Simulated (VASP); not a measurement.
Input:

```
Pb
1.0
    0.00000     2.43804     2.51344
    2.43804     0.00000     2.51344
    2.43804     2.43804     0.00000
Pb
1
Cartesian
  2.43804   4.87607   2.51344
```

Computed with PBE GGA, VASP's PBE PAW potentials (set 64) (plane waves; VASP). Numerical set-up: 480 eV cut-off, 12×12×12 Γ-centred mesh, first-order Methfessel-Paxton smearing of 0.10 eV, potentials Pb_d.

### Question
Give the stress tensor in GPa (positive for a compressed cell).

### Answer

```
2.88  0.00  0.00
0.00  2.88  0.00
0.00  0.00  4.00
```
The pressure is its mean diagonal, 3.25 GPa.

The compound is Pb in the fcc structure. This cell was strained or had an atom moved on purpose.
